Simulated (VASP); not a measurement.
# ThSb (P-6m2) in VASP: further runs, part 2 of 2

VASP 6.6.1.

## 4. Relaxation of shape and atoms at fixed volume, PBEsol

This run uses another cell than the first one, of 31.32 Å³/atom, 0.873 times its volume.

INCAR reads:

```
PREC = Accurate
ENCUT = 600
EDIFF = 1E-7
ISMEAR = 0
SIGMA = 0.05
LREAL = False
LASPH = True
NELM = 100
ALGO = Normal
ISIF = 4
LWAVE = False
LCHARG = False
GGA = PS
IBRION = 2
NSW = 60
EDIFFG = -0.01
```

KPOINTS reads:

```
regular mesh
0
Gamma
  10 10 8
```

POSCAR reads:

```
ThSb
1.0
    4.1915336871      0.0000000000      0.0000000000
   -2.0957668435      3.6299746538      0.0000000000
    0.0000000000      0.0000000000      4.1167087580
Th Sb
1 1
Direct
    0.0000000000      0.0000000000      0.0000000000
    0.6666666667      0.3333333333      0.5000000000
```

Potentials or basis: VASP PAW PBE potentials, release 64 (Th, Sb).

The run is started by

```bash
$ cat potpaw_PBE.64/Th/POTCAR potpaw_PBE.64/Sb/POTCAR > POTCAR
$ mpirun -np 1 vasp_std > vasp.out
```

OUTCAR:

```text
PREC = Accurate
   ENCUT = 600
   EDIFF = 1E-7
   ISMEAR = 0
   LREAL = False
   LASPH = True
   NELM = 100
   ISIF = 4
   GGA = PS
   IBRION = 2
   NSW = 60
   EDIFFG = -0.01

 ion  position               nearest neighbor table
   1  0.000  0.000  0.000-   2 3.18   2 3.18   2 3.18   2 3.18   2 3.18   2 3.18
   2  0.667  0.333  0.500-   1 3.18   1 3.18   1 3.18   1 3.18   1 3.18   1 3.18

  LATTYP: Found a hexagonal cell.
 ALAT       =     4.1915336871
 C/A-ratio  =     0.9821485559

  Lattice vectors:

 A1 = (   4.1915336871,   0.0000000000,   0.0000000000)
 A2 = (  -2.0957668435,   3.6299746538,   0.0000000000)
 A3 = (   0.0000000000,   0.0000000000,   4.1167087580)

Analysis of symmetry for initial positions (statically):
=====================================================================
 Subroutine PRICEL returns:
 Original cell was already a primitive cell.

 Routine SETGRP: Setting up the symmetry group for a
 hexagonal supercell.

 Subroutine GETGRP returns: Found 12 space group operations
 (whereof 12 operations were pure point group operations)
 out of a pool of 24 trial point group operations.

The static configuration has the point symmetry D_3h.

Analysis of symmetry for dynamics (positions and initial velocities):
=====================================================================
 Subroutine PRICEL returns:
 Original cell was already a primitive cell.

 Routine SETGRP: Setting up the symmetry group for a
 hexagonal supercell.

 Subroutine GETGRP returns: Found 12 space group operations
 (whereof 12 operations were pure point group operations)
 out of a pool of 24 trial point group operations.

The dynamic configuration has the point symmetry D_3h.

 Subroutine INISYM returns: Found 12 space group operations
 (whereof 12 operations are pure point group operations),
 and found     1 'primitive' translations

----------------------------------------------------------------------------------------

                                     Primitive cell

  volume of cell :      62.6364

  direct lattice vectors                    reciprocal lattice vectors
     4.191533687  0.000000000  0.000000000     0.238576157  0.137742009  0.000000000
    -2.095766843  3.629974654  0.000000000     0.000000000  0.275484017  0.000000000
     0.000000000  0.000000000  4.116708758     0.000000000  0.000000000  0.242912496

  length of vectors
     4.191533687  4.191533687  4.116708758     0.275484017  0.275484017  0.242912496

  position of ions in fractional coordinates (direct lattice)
     0.000000000  0.000000000  0.000000000
     0.666666667  0.333333333  0.500000000

  ion indices of the primitive-cell ions
   primitive index   ion index
                 1           1
                 2           2

----------------------------------------------------------------------------------------

 KPOINTS: regular mesh

Automatic generation of k-mesh.
 Grid dimensions read from file:
 generate k-points for:   10   10    8

 Generating k-lattice:

  Cartesian coordinates                     Fractional coordinates (reciprocal lattice)
[... 46 lines left out ...]
   dimension x,y,z NGXF=    72 NGYF=   72 NGZF=   72
   ions per type =               1   1
   NGX,Y,Z   is equivalent  to a cutoff of  14.28, 14.28, 14.54 a.u.
   NGXF,Y,Z  is equivalent  to a cutoff of  28.56, 28.56, 29.08 a.u.
 SYSTEM =  unknown system
   PREC   = accura    normal or accurate (medium, high low for compatibility)
   ISTART =      0    job   : 0-new  1-cont  2-samecut
   ICHARG =      2    charge: 1-file 2-atom 10-const
   ISPIN  =      1    spin polarized calculation?
   LNONCOLLINEAR =      F non collinear calculations
   LSORBIT =      F    spin-orbit coupling
   LASPH  =      T    aspherical Exc in radial PAW
   ENCUT  =  600.0 eV  44.10 Ry    6.64 a.u.   8.37  8.37  8.22*2*pi/ulx,y,z
   NELM   =    100;   NELMIN=  2; NELMDL= -5     # of ELM steps
   EDIFF  = 0.1E-06   stopping-criterion for ELM
   LREAL  =      F    real-space projection
   EDIFFG = -.1E-01   stopping-criterion for IOM
   NSW    =     60    number of steps for IOM
   IBRION =      2    ionic relax: 0-MD 1-quasi-New 2-CG
   NFREE  =      1    steps in history (QN), initial steepest desc. (CG)
   ISIF   =      4    stress and relaxation
   ISYM   =      2    0-nonsym 1-usesym 2-fastsym
   POTIM  = 0.5000    time-step for ionic-motion
   TEBEG  =    0.0;   TEEND  =   0.0 temperature during run
   PSTRESS=    0.0 pullay stress
   NELECT =      17.0000    total number of electrons
   NUPDOWN=      -1.0000    fix difference up-down
   EMIN   =  10.00;   EMAX   =-10.00  energy-range for DOS
   EFERMI =   0.00;   METHOD = LEGACY
   ISMEAR =     0;   SIGMA  =   0.05  broadening in eV -4-tet -1-fermi 0-gaus
   EFERMI_NEDOS =   21; number of points for ismear=-14 and -15
   IALGO  =     38    algorithm
   IMIX   =      4    mixing-type and parameters
     AMIX     =   0.40;   BMIX     =  1.00
     AMIX_MAG =   1.60;   BMIX_MAG =  1.00
  volume/ion in A,a.u.               =      31.32       211.35
  Fermi-wavevector in a.u.,A,eV,Ry     =   1.059942  2.003001 15.285843  1.123478
  Thomas-Fermi vector in A             =   2.195306
   LORBIT       =      0    0 simple, 1 ext, 2 COOP (PROOUT), +10 PAW based schemes
   GGA     = PS    functional components
   LHFCALC =     F    Hartree Fock is set to
   AEXX    =    0.0000 exact exchange contribution
   IVDW    =     0    specifies the selected vdW correction
   LEPSILON=     F    determine dielectric tensor
   LRPA    =     F    only Hartree local field effects (RPA)
 conjugate gradient relaxation of ions
 non-spin polarized calculation
 Gauss-broadening in eV      SIGMA  =   0.05
  energy-cutoff  :      600.00
  volume of cell :       62.64
 maximum number of plane-waves:      2129
 NGX is ok and might be reduce to    36
   NGX = 17   NGY = 17   NGZ = 17

--------------------------------------- Ionic step        1  -------------------------------------------

 number of electron      17.0000001 magnetization

 Free energy of the ion-electron system (eV)
  ---------------------------------------------------
  ext. energy  EPLUGINS =         0.00000000
  ---------------------------------------------------
  free energy    TOTEN  =       -14.16850696 eV

  energy without entropy =      -14.16486402  energy(sigma->0) =      -14.16668549

------------------------ aborting loop because EDIFF is reached ----------------------------------------

  FORCE on cell =-STRESS in cart. coord.  units (eV):
  Direction    XX          YY          ZZ          XY          YZ          ZX
  --------------------------------------------------------------------------------------
  -------------------------------------------------------------------------------------
  Total       -0.0083132     -0.0083132      0.2258476     -0.0000000      0.0000000     -0.0000000
  in kB       -0.2126440     -0.2126440      5.7769606     -0.0000000      0.0000000     -0.0000000
  external PRESSURE =       1.7838908 kB  Pullay stress =       0.0000000 kB
[... 59 lines left out ...]
--------------------------------------- Ionic step        3  -------------------------------------------

 number of electron      17.0000001 magnetization

 Free energy of the ion-electron system (eV)
  ---------------------------------------------------
  ext. energy  EPLUGINS =         0.00000000
  ---------------------------------------------------
  free energy    TOTEN  =       -14.16920404 eV

  energy without entropy =      -14.16570315  energy(sigma->0) =      -14.16745360

 E-fermi :   7.1625     XC(G=0): -10.3078

 val. band max:        7.1318124179   @ k =   0.2000   0.0000   0.3750
 cond. band min:       7.1813284824   @ k =   0.3000   0.2000   0.0000
 fundamental gap:      0.0495160646
 Fermi energy:         7.1625155288

 k-point     1 :       0.0000    0.0000    0.0000
  band No.  band energies     occupation
      1     -32.7140      2.00000
      2     -10.4673      2.00000
      3     -10.4249      2.00000
      4     -10.4249      2.00000
      5      -2.9417      2.00000
      6       5.7470      2.00000
      7       5.8160      2.00000
      8       5.8160      2.00000
      9       6.7411      2.00000
     10       7.9211      0.00000
     11       8.8466      0.00000
     12       8.8466      0.00000
[... 331 lines left out ...]
 k-point    24 :       0.4000    0.1000    0.1250
  band No.  band energies     occupation
      1     -32.6901      2.00000
      2     -10.9841      2.00000
      3     -10.5814      2.00000
      4     -10.4311      2.00000
      5      -1.3711      2.00000
      6       3.2801      2.00000
      7       5.1224      2.00000
      8       5.8388      2.00000
      9       6.8733      2.00000
     10       8.5092      0.00000
     11       8.7115      0.00000
     12       8.8442      0.00000

 [... further k-points ...]
[... 5 lines left out ...]
  --------------------------------------------------------------------------------------
  -------------------------------------------------------------------------------------
  Total        0.0056394      0.0056394      0.0017425      0.0000000      0.0000000      0.0000000
  in kB        0.1442507      0.1442507      0.0445721      0.0000000      0.0000000      0.0000000
  external PRESSURE =       0.1110245 kB  Pullay stress =       0.0000000 kB
[... 17 lines left out ...]
  FREE ENERGIE OF THE ION-ELECTRON SYSTEM (eV)
  ---------------------------------------------------
  free  energy   TOTEN  =       -14.1692040425 eV

  energy  without entropy=      -14.1657031479  energy(sigma->0) =      -14.16745360

 reached required accuracy - stopping structural energy minimisation
```

OSZICAR:

```text
N       E                     dE             d eps       ncg     rms          rms(c)
DAV:   1     0.156754282338E+03    0.15675E+03   -0.72179E+03  1680   0.138E+03
DAV:   2     0.954750979547E+00   -0.15580E+03   -0.15288E+03  2240   0.278E+02
DAV:   3    -0.145440557406E+02   -0.15499E+02   -0.15125E+02  2260   0.924E+01
[... 23 lines left out ...]
DAV:   2    -0.141693603670E+02    0.50601E-03   -0.21849E-03  1896   0.549E-01    0.690E-02
DAV:   3    -0.141692021891E+02    0.15818E-03   -0.59788E-04  2320   0.184E-01    0.272E-02
DAV:   4    -0.141692042128E+02   -0.20236E-05   -0.34004E-05  2084   0.581E-02    0.243E-02
DAV:   5    -0.141692040208E+02    0.19196E-06   -0.29429E-06  2816   0.124E-02    0.101E-02
DAV:   6    -0.141692040425E+02   -0.21746E-07   -0.25023E-07  2132   0.403E-03
   3 F= -.14169204E+02 E0= -.14167454E+02  d E =-.697084E-03
```

CONTCAR:

```text
ThSb
   1.00000000000000
     4.1785074146236134   -0.0000000000000192   -0.0000000000000000
    -2.0892537072619781    3.6186935709190173    0.0000000000000000
     0.0000000000000000    0.0000000000000000    4.1424160030823973
  Th              Sb
     1     1
Direct
     0.0000000000000000    0.0000000000000000    0.0000000000000000
     0.6666666667000030    0.3333333332999970    0.5000000000000000

  0.00000000E+00  0.00000000E+00  0.00000000E+00
  0.00000000E+00  0.00000000E+00  0.00000000E+00
```

Run time: 1.8 min. Hardware: 1 thread of Intel Xeon Platinum 8259CL at 2.50GHz (Skylake/Cascade Lake), shared host; peak memory 0.29 GiB.

Results:

- Free energy: -14.1692 eV
- Energy gained by relaxing: 0.3 meV/atom
- Ionic steps: 3
- Pressure after relaxing: 0.0 GPa

Step by step:
```
step  energy change (eV)  largest force (eV/Å)  pressure (GPa)  volume (Å³)
   1              0.0000                0.0000            0.18        62.64
   2             -0.0006                0.0000            0.08        62.64
   3             -0.0007                0.0000            0.01        62.64
```

Final structure:
```
Th Sb
1.0
     4.17851    0.00000    0.00000
    -2.08925    3.61869    0.00000
     0.00000    0.00000    4.14242
Th Sb
1 1
Direct
  0.00000 0.00000 0.00000
  0.66667 0.33333 0.50000
```

Levels at points of the mesh, in eV from the Fermi level:
```tsv
k point	band 6	band 7	band 8	band 9	band 10	band 11
(0.00, 0.00, 0.00)	-1.42	-1.35	-1.35	-0.42	0.76	1.68
(0.50, 0.00, 0.00)	-4.05	-1.91	-1.01	-0.61	1.44	1.67
(0.00, 0.00, 0.50)	-4.90	-0.97	-0.97	0.81	0.81	1.07
(0.50, 0.00, 0.50)	-3.28	-2.53	-2.10	0.73	1.50	1.70
```

Caveat: the PAW data sets were made with another functional, which shifts forces and pressure a little; spin-orbit coupling is left out, which moves the levels of the heavy elements.

## 5. Single point, PBEsol

This run uses another cell than the first one, of 31.32 Å³/atom, 0.873 times its volume.

INCAR reads:

```
ALGO = Normal
EDIFF = 1E-7
ENCUT = 520
GGA = PS
ISIF = 2
ISMEAR = 0
LASPH = T
LCHARG = F
LREAL = F
LWAVE = F
NBANDS = 16
NELM = 100
PREC = Accurate
SIGMA = 0.05
```

KPOINTS reads:

```
k-points
0
Gamma
  6 6 4
```

POSCAR is that of step 4.

The run is started by

```bash
$ cat potpaw_PBE.64/Th/POTCAR potpaw_PBE.64/Sb/POTCAR > POTCAR
$ mpirun -np 1 vasp_std > vasp.out
```

Wall time 20 s (1 thread of Intel Xeon Platinum 8259CL at 2.50GHz (Skylake/Cascade Lake), shared host); peak memory 0.19 GiB.

The run converged. Its results:

```yaml
Free_energy: -14.1445 eV
Pressure: 0.3 GPa
```

Stress tensor (GPa, compression positive):
```
0.14 0.00 0.00
0.00 0.14 0.00
0.00 0.00 0.64
```

Levels at points of the mesh, in eV from the Fermi level:
```tsv
k point	band 6	band 7	band 8	band 9	band 10	band 11	band 12	band 13
(0.00, 0.00, 0.00)	-1.39	-1.39	-1.39	-0.37	0.76	1.68	1.68	1.89
(0.50, 0.00, 0.00)	-4.04	-1.85	-1.01	-0.63	1.44	1.69	1.70	2.14
(0.00, 0.00, 0.50)	-4.89	-1.02	-1.02	0.82	0.82	1.09	1.57	1.63
(0.50, 0.00, 0.50)	-3.28	-2.51	-2.13	0.74	1.52	1.71	2.17	2.20
```

Caveat: the k points lie up to 0.38 Å⁻¹ apart; the PAW data sets were made with another functional, which shifts forces and pressure a little; spin-orbit coupling is left out, which moves the levels of the heavy elements.

## 6. Relaxation of shape and atoms at fixed volume, PBEsol

This run uses another cell than the first one, of 31.32 Å³/atom, 0.873 times its volume.

INCAR reads:

```
SYSTEM = ThSb
PREC = Accurate ; ENCUT = 600
EDIFF = 1E-7 ; ISMEAR = 0
SIGMA = 0.05 ; LREAL = .False.
LASPH = .True. ; NELM = 100
ALGO = Normal ; ISIF = 4
LWAVE = .False. ; LCHARG = .False.
GGA = PS ; IBRION = 2
NSW = 60 ; EDIFFG = -0.04
```

KPOINTS reads:

```
regular mesh
0
Gamma
  6 6 4
  0 0 0
```

POSCAR is that of step 5.

Potentials or basis: VASP PAW PBE potentials, release 64 (Th, Sb).

The run is started by

```bash
$ cat potpaw_PBE.64/Th/POTCAR potpaw_PBE.64/Sb/POTCAR > POTCAR
$ mpirun -np 1 vasp_std > vasp.out
```

OUTCAR:

```text
SYSTEM = ThSb
   PREC = Accurate
   ENCUT = 600
   EDIFF = 1E-7
   ISMEAR = 0
   LREAL = .False.
   LASPH = .True.
   NELM = 100
   ISIF = 4
   GGA = PS
   IBRION = 2
   NSW = 60
   EDIFFG = -0.04

 ion  position               nearest neighbor table
   1  0.000  0.000  0.000-   2 3.18   2 3.18   2 3.18   2 3.18   2 3.18   2 3.18
   2  0.667  0.333  0.500-   1 3.18   1 3.18   1 3.18   1 3.18   1 3.18   1 3.18
[... 550 lines left out ...]

------------------------ aborting loop because EDIFF is reached ----------------------------------------

  FORCE on cell =-STRESS in cart. coord.  units (eV):
  Direction    XX          YY          ZZ          XY          YZ          ZX
  --------------------------------------------------------------------------------------
  -------------------------------------------------------------------------------------
  Total        0.0690859      0.0690859      0.1170309      0.0000000      0.0000000      0.0000000
  in kB        1.7671491      1.7671491      2.9935350      0.0000000      0.0000000      0.0000000
  external PRESSURE =       2.1759444 kB  Pullay stress =       0.0000000 kB

 VOLUME and BASIS-vectors are now :
 -----------------------------------------------------------------------------
  energy-cutoff  :      600.00
  volume of cell :       62.64
      direct lattice vectors                 reciprocal lattice vectors
     4.184990063  0.000000000  0.000000000     0.238949193  0.137957381 -0.000000000
    -2.092495032  3.624307709 -0.000000000    -0.000000000  0.275914762 -0.000000000
     0.000000000  0.000000000  4.129592542    -0.000000000 -0.000000000  0.242154641

 POSITION                                       TOTAL-FORCE (eV/Angst)
 -----------------------------------------------------------------------------------
      4.18499      0.00000      0.00000        -0.000000      0.000000     -0.000000
      2.09250      1.20810      2.06480         0.000000     -0.000000      0.000000
 -----------------------------------------------------------------------------------
    total drift:                               -0.000000      0.000000     -0.000000

  FREE ENERGIE OF THE ION-ELECTRON SYSTEM (eV)
  ---------------------------------------------------
  free  energy   TOTEN  =       -14.1449491600 eV

  energy  without entropy=      -14.1392827728  energy(sigma->0) =      -14.14211597

 reached required accuracy - stopping structural energy minimisation
```

OSZICAR:

```text
N       E                     dE             d eps       ncg     rms          rms(c)
DAV:   1     0.155184817061E+03    0.15518E+03   -0.73580E+03   504   0.138E+03
DAV:   2     0.679177918935E+00   -0.15451E+03   -0.15174E+03   680   0.288E+02
DAV:   3    -0.146106815186E+02   -0.15290E+02   -0.14935E+02   696   0.914E+01
[... 15 lines left out ...]
DAV:   2    -0.141451466948E+02    0.95474E-03   -0.35636E-03   584   0.675E-01    0.841E-02
DAV:   3    -0.141449510889E+02    0.19561E-03   -0.78531E-04   732   0.210E-01    0.411E-02
DAV:   4    -0.141449502721E+02    0.81678E-06   -0.39488E-05   612   0.603E-02    0.301E-02
DAV:   5    -0.141449491226E+02    0.11495E-05   -0.68637E-06   692   0.219E-02    0.494E-03
DAV:   6    -0.141449491600E+02   -0.37383E-07   -0.44575E-07   744   0.603E-03
   2 F= -.14144949E+02 E0= -.14142116E+02  d E =-.357220E-03
```

Run time: 34 s. Hardware: 1 thread of Intel Xeon Platinum 8259CL at 2.50GHz (Skylake/Cascade Lake), shared host; peak memory 0.23 GiB.

Results:

```
Free energy               : -14.1449 eV
Energy gained by relaxing : 0.2 meV/atom
Ionic steps               : 2
Pressure after relaxing   : 0.2 GPa
```

Step by step:
| step | energy change (eV) | largest force (eV/Å) | pressure (GPa) | volume (Å³) |
| --- | --- | --- | --- | --- |
| 1 | 0.0000 | 0.0000 | 0.31 | 62.64 |
| 2 | -0.0004 | 0.0000 | 0.22 | 62.64 |

Final structure:
```
Th Sb
1.0
     4.18499    0.00000    0.00000
    -2.09250    3.62431    0.00000
     0.00000    0.00000    4.12959
Th Sb
1 1
Cartesian
  4.1850 0.0000 0.0000
  2.0925 1.2081 2.0648
```

Caveat: the k points lie up to 0.38 Å⁻¹ apart in the final cell; the PAW data sets were made with another functional, which shifts forces and pressure a little; spin-orbit coupling is left out, which moves the levels of the heavy elements.

## 7. The runs side by side

```csv
task,cell,k mesh,cutoff (eV),gap on the mesh (eV),pressure (GPa),relaxed volume (Å³/atom)
single point,"a = 4.395, b = 4.395, c = 4.289 Å, angles 90.0, 90.0, 120.0°, 2 atoms",6 × 6 × 4,520,none,-8.2,-
single point,"a = 4.177, b = 4.177, c = 4.146 Å, angles 90.0, 90.0, 120.0°, 2 atoms",10 × 10 × 8,520,none,0.0,-
relaxation of shape and atoms at fixed volume,"relaxed from a = 4.192, b = 4.192, c = 4.117 Å, angles 90.0, 90.0, 120.0°, 2 atoms",10 × 10 × 8,600,none,0.0,31.32
single point,"a = 4.192, b = 4.192, c = 4.117 Å, angles 90.0, 90.0, 120.0°, 2 atoms",6 × 6 × 4,520,none,0.3,-
relaxation of shape and atoms at fixed volume,"relaxed from a = 4.192, b = 4.192, c = 4.117 Å, angles 90.0, 90.0, 120.0°, 2 atoms",6 × 6 × 4,600,none,0.2,31.32
```

Alike in all rows: level PBEsol; potentials or basis VASP PAW PBE potentials, release 64 (Th, Sb); no spin polarisation; smearing gaussian 0.05 eV.

Caveats: some runs use coarse meshes; the PAW data sets were made with another functional, which shifts forces and pressure a little; spin-orbit coupling is left out, which moves the levels of the heavy elements.

Absolute energies hang on the potentials; compare differences alone.
